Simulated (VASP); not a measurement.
```xyz
2
Lattice="1.3357 -2.3134 0.0000 1.3357 2.3134 0.0000 0.0000 0.0000 4.8533" Properties=species:S:1:pos:R:3 pbc="T T T"
Zn     1.3357     0.7961     1.2133
Zn     1.3357    -0.7711     3.6400
```

Method: PBE GGA, VASP's PBE PAW potentials (set 64) (plane waves; VASP). Settings: 480 eV cut-off, 14×14×8 Γ-centred mesh, first-order Methfessel-Paxton smearing of 0.10 eV, potentials Zn.

Predict the energy per atom (σ→0), band gap (on the k-mesh) with the smallest direct gap where there is one.

```json
{
  "band gap (on the k-mesh)": "none (metal, semimetal or under 0.01 eV)",
  "energy per atom (σ→0)": "-1.105 eV/atom"
}
```

Only differences to runs with the same potentials and settings are physical.

The compound is Zn in the hcp structure. This cell was strained or had an atom moved on purpose.
